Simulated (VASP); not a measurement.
These are r2SCAN+rVV10, VASP's PBE PAW potentials (set 64) (plane waves; VASP) values and carry that method's errors.

A VASP calculation is set up with these files.

KPOINTS_OPT:
```
k-points along high-symmetry lines
10
Line-mode
Reciprocal
  0.000000   0.000000   0.000000 ! GAMMA
  0.500000   0.000000   0.500000 ! X

  0.500000   0.000000   0.500000 ! X
  0.625000   0.250000   0.625000 ! U

  0.375000   0.375000   0.750000 ! K
  0.000000   0.000000   0.000000 ! GAMMA

  0.000000   0.000000   0.000000 ! GAMMA
  0.500000   0.500000   0.500000 ! L

  0.500000   0.500000   0.500000 ! L
  0.500000   0.250000   0.750000 ! W

  0.500000   0.250000   0.750000 ! W
  0.500000   0.000000   0.500000 ! X
```

### POSCAR
```
SrTe
4.7226740
  0.0000000000   0.7071067762   0.7071067762
  0.7071067762   0.0000000000   0.7071067762
  0.7071067762   0.7071067762   0.0000000000
Sr Te
1 1
Direct
  0.0000000000   0.0000000000   0.0000000000
  0.5000000000   0.5000000000   0.5000000000
```

File KPOINTS:
```
Automatic
0
gamma
8 8 8
0 0 0
```

### INCAR
```
ALGO=Normal
BPARAM=11.95
CPARAM=0.0093
EDIFF=1E-7
ENCUT=520
ISIF=2
ISMEAR=-5
LASPH=T
LCHARG=F
LMAXMIX=4
LMIXTAU=T
LORBIT=11
LREAL=F
LUSE_VDW=T
LWAVE=F
METAGGA=R2SCAN
NEDOS=601
NELM=100
PREC=Accurate
SYSTEM=SrTe
```

POTCAR, in this order: Sr_sv Te (PBE.64 set). Program: vasp_std.

Output

### OSZICAR
```
       N       E                     dE             d eps       ncg     rms          rms(c)
DAV:   1     0.380568141962E+02    0.38057E+02   -0.72881E+03   696   0.119E+03
DAV:   2    -0.428477146066E+02   -0.80905E+02   -0.75309E+02   832   0.216E+02
DAV:   3    -0.480252644986E+02   -0.51775E+01   -0.51266E+01  1056   0.483E+01
DAV:   4    -0.482658047152E+02   -0.24054E+00   -0.23970E+00  1004   0.992E+00
DAV:   5    -0.482715926307E+02   -0.57879E-02   -0.57868E-02   988   0.143E+00    0.133E+01
DAV:   6    -0.440022737000E+02    0.42693E+01   -0.18925E+00   968   0.884E+00    0.906E+00
DAV:   7    -0.449355677562E+02   -0.93329E+00   -0.86810E-01   964   0.949E+00    0.154E+00
DAV:   8    -0.448339882911E+02    0.10158E+00   -0.61883E-01   892   0.665E+00    0.249E+00
DAV:   9    -0.440387012984E+02    0.79529E+00   -0.20576E-01   728   0.476E+00    0.103E+00
DAV:  10    -0.441434850325E+02   -0.10478E+00   -0.34656E-02   876   0.191E+00    0.407E-01
DAV:  11    -0.440838132024E+02    0.59672E-01   -0.73208E-02   708   0.304E+00    0.813E-01
DAV:  12    -0.441136007687E+02   -0.29788E-01   -0.25545E-02   696   0.179E+00    0.356E-01
DAV:  13    -0.441505308938E+02   -0.36930E-01   -0.91329E-03   744   0.893E-01    0.255E-01
DAV:  14    -0.441584953479E+02   -0.79645E-02   -0.44428E-03   748   0.828E-01    0.130E-01
DAV:  15    -0.441584702455E+02    0.25102E-04   -0.70412E-04   944   0.293E-01    0.840E-02
DAV:  16    -0.441584989883E+02   -0.28743E-04   -0.79638E-05   856   0.988E-02    0.945E-02
DAV:  17    -0.441585946051E+02   -0.95617E-04   -0.23007E-05   848   0.627E-02    0.640E-02
DAV:  18    -0.441586431442E+02   -0.48539E-04   -0.70744E-05   776   0.989E-02    0.199E-02
DAV:  19    -0.441586651062E+02   -0.21962E-04   -0.21935E-05   976   0.537E-02    0.802E-03
DAV:  20    -0.441586654351E+02   -0.32894E-06   -0.58469E-06   864   0.258E-02    0.743E-03
DAV:  21    -0.441586776895E+02   -0.12254E-04   -0.81601E-06   768   0.384E-02    0.388E-03
DAV:  22    -0.441586786615E+02   -0.97194E-06   -0.44853E-07   912   0.754E-03    0.270E-03
DAV:  23    -0.441586784950E+02    0.16645E-06   -0.38935E-07   880   0.535E-03    0.202E-03
DAV:  24    -0.441586787972E+02   -0.30219E-06   -0.13176E-07   616   0.360E-03    0.111E-03
DAV:  25    -0.441586787746E+02    0.22563E-07   -0.29697E-08   480   0.131E-03
   1 F= -.44158679E+02 E0= -.44158679E+02  d E =0.000000E+00
       N       E                     dE             ncg
       N       E                     dE             ncg
       N       E                     dE             ncg
```

OUTCAR:
```
------------------------ aborting loop because EDIFF is reached ----------------------------------------
  FORCE on cell =-STRESS in cart. coord.  units (eV):
  Direction    XX          YY          ZZ          XY          YZ          ZX
  --------------------------------------------------------------------------------------
  Total       -0.0021753     -0.0021753     -0.0021753      0.0000000      0.0000000     -0.0000000
  in kB       -0.0467920     -0.0467920     -0.0467920      0.0000000      0.0000000     -0.0000000
  external PRESSURE =      -0.0467920 kB  Pullay stress =       0.0000000 kB
  volume of cell :       74.48
      direct lattice vectors                 reciprocal lattice vectors
     0.000000000  3.339434787  3.339434787    -0.149725936  0.149725936  0.149725936
     3.339434787  0.000000000  3.339434787     0.149725936 -0.149725936  0.149725936
     3.339434787  3.339434787  0.000000000     0.149725936  0.149725936 -0.149725936
 POSITION                                       TOTAL-FORCE (eV/Angst)
 -----------------------------------------------------------------------------------
      0.00000      0.00000      0.00000         0.000000      0.000000     -0.000000
      3.33943      3.33943      3.33943         0.000000     -0.000000      0.000000
 -----------------------------------------------------------------------------------
    total drift:                                0.000000      0.000000      0.000000
  FREE ENERGIE OF THE ION-ELECTRON SYSTEM (eV)
  ---------------------------------------------------
  free  energy   TOTEN  =       -44.1586787746 eV

  energy  without entropy=      -44.1586787746  energy(sigma->0) =      -44.15867877

 total charge

# of ion       s       p       d       tot
------------------------------------------
    1        2.006   5.861   0.172   8.040
    2        1.339   2.197   0.004   3.540
--------------------------------------------------
tot          3.345   8.059   0.176  11.580
```
(Selected blocks of OUTCAR.)

The compound is SrTe in the rock salt structure. It was relaxed first.
